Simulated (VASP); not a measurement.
# G0W0 gap of CdS (Greenockite) against strain, part 2 of 5

Wanted: the deformation potential of the gap of CdS (Greenockite), from G0W0. The cell is of the wurtzite type, one of the forms listed for this formula, which need not be the common one. The start is a cell from a database of measured crystal structures.

VASP 6.6.1, plane waves and PAW; the level of theory is named at each step.

So far. Step 2 (Relaxation): At PBE, with these data sets, the largest force is down to 0.0012 eV/Å.

The database entry behind the starting cell differs from later determinations by our own check (about 0.35 % long), so it need not match the best structure at ambient conditions.

## (3) Ground state

This step: PBE; plane waves and PAW (Cd_GW, S_GW) (VASP 6.6.1).

The orbitals come from a self-consistent PBE run with a tight EDIFF and a narrow smearing. KPOINTS_OPT adds the bands along a path, which shows whether the mesh holds the band edges.

File INCAR:

```
SYSTEM = CdS
PREC = Accurate
ENCUT = 300
EDIFF = 1E-08
NELM = 100
ISMEAR = 0
SIGMA = 0.01
LREAL = .FALSE.
ALGO = Normal
GGA = PE
NBANDS = 24
LORBIT = 11
LWAVE = .TRUE.
LCHARG = .FALSE.
KPAR = 4
```

File POSCAR:

```
CdS
1.0
    4.1500000000      0.0000000000      0.0000000000
   -2.0750000000      3.5940054257      0.0000000000
    0.0000000000      0.0000000000      6.7370000000
Cd S
2 2
Direct
    0.6666666667      0.3333333333      0.4990026893
    0.3333333333      0.6666666667      0.9990026893
    0.6666666667      0.3333333333      0.8759973107
    0.3333333333      0.6666666667      0.3759973107
```

File KPOINTS:

```
Automatic mesh
0
Gamma
3 3 4
0 0 0
```

File KPOINTS_OPT:

```
Line mode
12
Line-mode
Reciprocal
  0.00000000   0.00000000   0.00000000 GAMMA
  0.50000000   0.00000000   0.00000000 M

  0.50000000   0.00000000   0.00000000 M
  0.33333333   0.33333333   0.00000000 K

  0.33333333   0.33333333   0.00000000 K
  0.00000000   0.00000000   0.00000000 GAMMA

  0.00000000   0.00000000   0.00000000 GAMMA
  0.00000000   0.00000000   0.50000000 A

  0.00000000   0.00000000   0.50000000 A
  0.50000000   0.00000000   0.50000000 L

  0.50000000   0.00000000   0.50000000 L
  0.33333333   0.33333333   0.50000000 H

  0.33333333   0.33333333   0.50000000 H
  0.00000000   0.00000000   0.50000000 A

  0.50000000   0.00000000   0.50000000 L
  0.50000000   0.00000000   0.00000000 M

  0.33333333   0.33333333   0.00000000 K
  0.33333333   0.33333333   0.50000000 H
```

Potentials, in the order of the species: Cd_GW and S_GW (PBE family, release 64).

Run with:

```
mpirun -np 8 vasp_std
```

The program printed:

```text
[banner, memory and clock lines left out]
running    8 mpi-ranks, on    1 nodes
 distrk:  each k-point on    2 cores,    4 groups
 distr:  one band on    1 cores,    2 groups

 POSCAR found type information on POSCAR CdS
 POSCAR found :  2 types and       4 ions
 [... a notice as in an earlier step ...]

 LDA part: xc-table for (Slater+PW92), standard interpolation
 POSCAR, INCAR and KPOINTS ok, starting setup
 FFT: planning ... GRIDC
 FFT: planning ... GRID_SOFT
 FFT: planning ... GRID
 WAVECAR not read
 entering main loop
       N       E                     dE             d eps       ncg     rms          rms(c)
DAV:   1     0.179798311410E+03    0.17980E+03   -0.13181E+04   456   0.924E+02
DAV:   2    -0.250597024077E+01   -0.18230E+03   -0.17872E+03   640   0.321E+02
DAV:   3    -0.128113344370E+02   -0.10305E+02   -0.10239E+02   624   0.710E+01
DAV:   4    -0.133375541457E+02   -0.52622E+00   -0.52600E+00   736   0.173E+01
DAV:   5    -0.133557137414E+02   -0.18160E-01   -0.18159E-01   664   0.263E+00    0.101E+01
DAV:   6    -0.122235104469E+02    0.11322E+01   -0.21006E+00   584   0.149E+01    0.808E+00
DAV:   7    -0.121990413325E+02    0.24469E-01   -0.10912E+00   552   0.595E+00    0.272E+00
DAV:   8    -0.121919461045E+02    0.70952E-02   -0.11264E-01   568   0.305E+00    0.598E-01
DAV:   9    -0.121910203457E+02    0.92576E-03   -0.19733E-02   576   0.169E+00    0.835E-02
DAV:  10    -0.121910737252E+02   -0.53380E-04   -0.18768E-03   696   0.478E-01    0.399E-02
DAV:  11    -0.121912223340E+02   -0.14861E-03   -0.33393E-04   600   0.136E-01    0.104E-02
DAV:  12    -0.121912223270E+02    0.70136E-08   -0.58466E-05   712   0.751E-02    0.763E-03
DAV:  13    -0.121912226777E+02   -0.35065E-06   -0.16191E-05   568   0.410E-02    0.195E-03
DAV:  14    -0.121912227966E+02   -0.11894E-06   -0.20178E-06   720   0.904E-03    0.125E-03
DAV:  15    -0.121912227860E+02    0.10545E-07   -0.31406E-07   608   0.421E-03    0.170E-04
DAV:  16    -0.121912227877E+02   -0.16780E-08   -0.28148E-08   544   0.130E-03
   1 F= -.12191223E+02 E0= -.12191223E+02  d E =-.255590E-12
 Start KPOINTS_OPT (optional k-point list driver)
k-point batch [1-9\108]
       N       E                     dE             ncg
DAV:   1     0.697611788551E+03   -0.18410E+04      448
DAV:   2    -0.992343607463E+03   -0.16900E+04      664
DAV:   3    -0.108212007926E+04   -0.89776E+02      608
DAV:   4    -0.108646718386E+04   -0.43471E+01      752
DAV:   5    -0.108661290242E+04   -0.14572E+00      632
DAV:   6    -0.108662788635E+04   -0.14984E-01      800
DAV:   7    -0.108662844787E+04   -0.56152E-03      672
DAV:   8    -0.108662851711E+04   -0.69236E-04      800
DAV:   9    -0.108662851942E+04   -0.23101E-05      680
DAV:  10    -0.108662851963E+04   -0.21272E-06      552
DAV:  11    -0.108662851965E+04   -0.19769E-07      472
DAV:  12    -0.108662851965E+04   -0.19193E-08      440
[...]
k-point batch [100-108\108]
       N       E                     dE             ncg
DAV:   1     0.492061724516E+03   -0.76669E+04      456
DAV:   2    -0.106975608221E+04   -0.15618E+04      576
DAV:   3    -0.116453691775E+04   -0.94781E+02      712
DAV:   4    -0.116767075404E+04   -0.31338E+01      656
DAV:   5    -0.116782985510E+04   -0.15910E+00      728
DAV:   6    -0.116784012295E+04   -0.10268E-01      680
DAV:   7    -0.116784022938E+04   -0.10642E-03      712
DAV:   8    -0.116784023524E+04   -0.58616E-05      688
DAV:   9    -0.116784023549E+04   -0.25467E-06      680
DAV:  10    -0.116784023552E+04   -0.23604E-07      440
DAV:  11    -0.116784023552E+04   -0.16751E-08      416
 writing wavefunctions
```

Run time: 21 s. Hardware: 8 MPI ranks of AMD EPYC 7R43, shared host; peak memory 1.1 GiB; 2.6 min of CPU time.

OUTCAR, selected parts (step 3):

```text
 Found      9 irreducible k-points:

   k-points           NKPTS =      9   k-points in BZ     NKDIM =      9   number of bands    NBANDS=     24

   dimension x,y,z NGX =    24 NGY =   24 NGZ =   40
   dimension x,y,z NGXF=    48 NGYF=   48 NGZF=   80

   ENCUT  =  300.0 eV  22.05 Ry    4.70 a.u.   5.86  5.86  9.51*2*pi/ulx,y,z

   NELECT =      36.0000    total number of electrons

 E-fermi :   2.6142

 k-point     1 :       0.0000    0.0000    0.0000
  band No.  band energies     occupation
    ...
     14       1.8202      2.00000
     15       1.8202      2.00000
     16       2.5225      2.00000
     17       2.5685      2.00000
     18       2.5685      2.00000
     19       3.7381      0.00000
     20       5.3048      0.00000
     21       9.0059      0.00000
     22       9.0059      0.00000
     23       9.3309      0.00000
    ...

 k-point     2 :       0.3333    0.0000    0.0000
  band No.  band energies     occupation
    ...
     14      -0.3662      2.00000
     15       0.0515      2.00000
     16       0.9622      2.00000
     17       1.7573      2.00000
     18       2.0058      2.00000
     19       5.9643      0.00000
     20       6.5334      0.00000
     21       7.9201      0.00000
     22       8.7495      0.00000
     23       9.6276      0.00000
    ...

  Total        1.5110747      1.5110747      1.0323202      0.0000000      0.0000000      0.0000000
  in kB       24.0936808     24.0936808     16.4600681      0.0000000      0.0000000      0.0000000
  external PRESSURE =      21.5491432 kB  Pullay stress =       0.0000000 kB

  energy-cutoff  :      300.00
  volume of cell :      100.48
      direct lattice vectors                 reciprocal lattice vectors
     4.150000000  0.000000000  0.000000000     0.240963855  0.139120547  0.000000000
    -2.075000000  3.594005426  0.000000000     0.000000000  0.278241094  0.000000000
     0.000000000  0.000000000  6.737000000     0.000000000  0.000000000  0.148434021

 POSITION                                       TOTAL-FORCE (eV/Angst)
 -----------------------------------------------------------------------------------
      2.07500      1.19800      3.36178         0.000000      0.000000      0.045550
     -0.00000      2.39600      6.73028        -0.000000     -0.000000      0.045550
      2.07500      1.19800      5.90159        -0.000000      0.000000     -0.045550
     -0.00000      2.39600      2.53309         0.000000     -0.000000     -0.045550
 -----------------------------------------------------------------------------------
    total drift:                               -0.000000     -0.000000      0.000516

  FREE ENERGIE OF THE ION-ELECTRON SYSTEM (eV)
  ---------------------------------------------------
  free  energy   TOTEN  =       -12.1912227877 eV

  energy  without entropy=      -12.1912227877  energy(sigma->0) =      -12.19122279

 total charge
# of ion       s       p       d       f       tot
--------------------------------------------------
    1        0.485   0.415   9.705   0.024  10.628
    2        0.485   0.415   9.705   0.024  10.628
    3        1.310   2.384   0.023   0.000   3.717
    4        1.310   2.384   0.023   0.000   3.717
--------------------------------------------------
tot          3.590   5.597  19.456   0.047  28.690

[... 3 parts as in an earlier step ...]

[... 7 further parts left out ...]
```

Numbers from this step:

- free energy (TOTEN): -12.19 eV
- Fermi energy: 2.614 eV
- pressure: 2.155 GPa
- least gap on mesh and path: 1.170 eV
- least direct gap on mesh and path: 1.170 eV

The highest empty bands on the path are converged less tightly, to about 0.1 eV. Electronic bands along the path, in eV, zero at the valence-band top; v1 is the highest filled band, c1 the lowest empty one:

```tsv
point	v4	v3	v2	v1	c1	c2	c3	c4
Γ	-0.75	-0.05	0.00	0.00	1.17	2.74	6.44	6.44
0.45 of the way	-1.74	-1.27	-0.42	-0.32	2.79	3.90	5.52	6.48
M	-2.61	-1.85	-1.28	-0.75	3.68	3.85	5.10	6.36
0.45 of the way	-2.63	-2.14	-1.40	-1.14	4.20	4.55	4.97	6.39
K	-3.05	-1.82	-1.82	-1.62	4.67	5.05	5.05	7.15
0.45 of the way	-2.51	-1.81	-0.78	-0.71	3.58	4.61	5.58	5.64
Γ	-0.75	-0.05	0.00	0.00	1.17	2.74	6.44	6.44
0.45 of the way	-0.66	-0.66	-0.10	-0.10	1.96	2.80	6.33	6.49
A	-0.39	-0.39	-0.39	-0.39	2.81	2.81	6.14	6.14
0.55 of the way	-1.34	-1.34	-0.95	-0.95	3.78	3.78	5.39	5.39
L	-1.33	-1.33	-1.31	-1.31	3.46	3.46	5.35	5.35
0.45 of the way	-1.87	-1.87	-1.16	-1.16	3.92	3.92	5.62	5.62
H	-2.40	-2.40	-1.10	-1.10	4.36	4.36	6.10	6.10
0.45 of the way	-1.42	-1.42	-1.23	-1.23	4.15	4.15	5.45	5.45
A	-0.39	-0.39	-0.39	-0.39	2.81	2.81	6.14	6.14
jump to L	-1.33	-1.33	-1.31	-1.31	3.46	3.46	5.35	5.35
0.55 of the way	-2.19	-1.73	-1.11	-0.90	3.33	3.89	5.51	5.68
M	-2.61	-1.85	-1.28	-0.75	3.68	3.85	5.10	6.36
jump to K	-3.05	-1.82	-1.82	-1.62	4.67	5.05	5.05	7.15
0.45 of the way	-2.90	-1.83	-1.51	-1.51	4.79	4.79	5.03	6.76
H	-2.40	-2.40	-1.10	-1.10	4.36	4.36	6.10	6.10
```

Of the projections kept (Cd, S), the largest for each band there, as a share of the weight inside these atoms' spheres; weight between the spheres isn't counted:

```tsv
point	v4	v3	v2	v1	c1	c2	c3	c4
Γ	S 0.75	S 0.78	S 0.77	S 0.77	Cd 0.57	Cd 0.69	Cd 0.76	Cd 0.76
M	S 0.67	S 0.74	S 0.71	S 0.75	Cd 0.56	Cd 0.72	Cd 0.51	S 0.59
K	S 0.71	S 0.70	S 0.70	S 0.70	Cd 0.67	S 0.51	S 0.51	S 0.72
Γ	S 0.75	S 0.78	S 0.77	S 0.77	Cd 0.57	Cd 0.69	Cd 0.76	Cd 0.76
A	S 0.75	S 0.75	S 0.75	S 0.75	Cd 0.55	Cd 0.55	Cd 0.50	Cd 0.50
L	S 0.74	S 0.74	S 0.73	S 0.73	Cd 0.66	Cd 0.66	Cd 0.64	Cd 0.64
```

The cell has a gap of 1.17 eV on mesh and path and a pressure of +2.2 GPa, which holds the misfit of the given cell and coordinates with this functional, and any error of cutoff, mesh and data sets. Spin-orbit coupling is left out, which can shift or reorder these edges.

## (4) Empty bands

ALGO = Exact makes the empty bands from the converged ground state in one step. LOPTICS writes the k-derivatives of the orbitals (WAVEDER), which give the long-wavelength limit of the screening.

File INCAR:

```
SYSTEM = CdS
PREC = Accurate
ENCUT = 300
ISMEAR = 0
SIGMA = 0.01
LREAL = .FALSE.
GGA = PE
NBANDS = 424
ALGO = Exact
NELM = 1
LWAVE = .TRUE.
LCHARG = .FALSE.
LOPTICS = .TRUE.
NEDOS = 1000
CSHIFT = 0.1
```

POSCAR is that of step 3.

KPOINTS is that of step 3.

Run with:

```
mpirun -np 8 vasp_std
```

The program printed:

```text
[banner, memory and clock lines left out]
running    8 mpi-ranks, on    1 nodes
 distrk:  each k-point on    8 cores,    1 groups
 distr:  one band on    1 cores,    8 groups

 POSCAR found type information on POSCAR CdS
 POSCAR found :  2 types and       4 ions
 [... a notice as in an earlier step ...]

 LDA part: xc-table for (Slater+PW92), standard interpolation
 found WAVECAR, reading the header
  number of bands has changed, file:    24 present:   424
  trying to continue reading WAVECAR, but it might fail
 POSCAR, INCAR and KPOINTS ok, starting setup
 FFT: planning ... GRIDC
 FFT: planning ... GRID_SOFT
 FFT: planning ... GRID
 reading WAVECAR
 random initialization beyond band           24
 the WAVECAR file was read successfully
 initial charge from wavefunction
 entering main loop
       N       E                     dE             d eps       ncg     rms          rms(c)
DIA:   1    -0.121912227721E+02   -0.12191E+02    0.00000E+00     0   0.000E+00
   1 F= -.12191223E+02 E0= -.12191223E+02  d E =-.420960E-35
 writing wavefunctions
 optical routines
 imaginary and real dielectric function
 recalculating local potential from charge density
 direction            1
 direction            2
 direction            3
```

It took 10 s on 8 MPI ranks; peak memory 1.2 GiB; 75 s of CPU time.

Parts of OUTCAR (step 4):

```text
 Found      9 irreducible k-points:

   k-points           NKPTS =      9   k-points in BZ     NKDIM =      9   number of bands    NBANDS=    424

   NELECT =      36.0000    total number of electrons

 E-fermi :   2.6542

 k-point     2 :       0.3333    0.0000    0.0000
  band No.  band energies     occupation
    ...
     14      -0.3662      2.00000
     15       0.0515      2.00000
     16       0.9622      2.00000
     17       1.7573      2.00000
     18       2.0058      2.00000
     19       5.9643      0.00000
     20       6.5333      0.00000
     21       7.9201      0.00000
     22       8.7495      0.00000
     23       9.6276      0.00000
    ...

 k-point     3 :       0.3333    0.3333    0.0000
  band No.  band energies     occupation
    ...
     14      -1.0955      2.00000
     15      -0.4850      2.00000
     16       0.7437      2.00000
     17       0.7437      2.00000
     18       0.9476      2.00000
     19       7.2357      0.00000
     20       7.6145      0.00000
     21       7.6145      0.00000
     22       9.7223      0.00000
     23       9.9429      0.00000
    ...

  Total        1.5130904      1.5130904      1.0344070      0.0000000      0.0000000      0.0000000
  in kB       24.1258201     24.1258201     16.4933426      0.0000000      0.0000000      0.0000000
  external PRESSURE =      21.5816609 kB  Pullay stress =       0.0000000 kB

 POSITION                                       TOTAL-FORCE (eV/Angst)
 -----------------------------------------------------------------------------------
      2.07500      1.19800      3.36178         0.000000     -0.000000      0.045551
     -0.00000      2.39600      6.73028        -0.000000      0.000000      0.045551
      2.07500      1.19800      5.90159         0.000000     -0.000000     -0.045551
     -0.00000      2.39600      2.53309        -0.000000      0.000000     -0.045551
 -----------------------------------------------------------------------------------
    total drift:                               -0.000000     -0.000000      0.000553

  FREE ENERGIE OF THE ION-ELECTRON SYSTEM (eV)
  ---------------------------------------------------
  free  energy   TOTEN  =       -12.1912227721 eV

  energy  without entropy=      -12.1912227721  energy(sigma->0) =      -12.19122277

 plasma frequency squared (from intraband transitions) (eV^2)
  --------------------------------------------------------------------------------------
       0.000       0.000       0.000
      -0.000       0.000       0.000
       0.000       0.000       0.000

[... 11 parts as in an earlier step ...]

[... 2 further parts left out ...]
```

The gap is read on the k-mesh alone, so it is an upper bound where the band edges lie off the mesh, and a coarse mesh can show a gap where there is none.

A gap read on the k-mesh alone can miss the band edges.

Numbers from this step:

| Quantity | Value |
| --- | --- |
| gap on the k-mesh | 1.170 eV |
| least direct gap on the k-mesh | 1.170 eV |

WAVECAR now holds 424 bands for 36 electrons. Its independent-particle dielectric tensor has xx, yy, zz = 11.9, 11.9, 9.1 on this mesh. It isn't tested for convergence in mesh or bands and lacks local fields, and at a small direct gap a coarse mesh makes it too large, which overscreens the GW step.

(Part 2 of 5 ends here.)

[Lines on the potential files, build, host, timing and source positions are cut from VASP's logs without a mark.]

[Logs are printed without paths, hosts, clocks, repeated set-up lines and the standing remarks that a program may print on its own settings, such as how far it seeks lower states.]

[Hosts, paths, dates, database ids (printed as entryN), source tags and the programs' standing remarks are cut or masked in the printed files.]

[Pressures printed for these runs are not shown converged in the cutoff: they can be off by several GPa and have the wrong sign.]

[In band tables of VASP the shares of atoms and orbitals are scaled to a sum of 1 inside the atoms' spheres.]
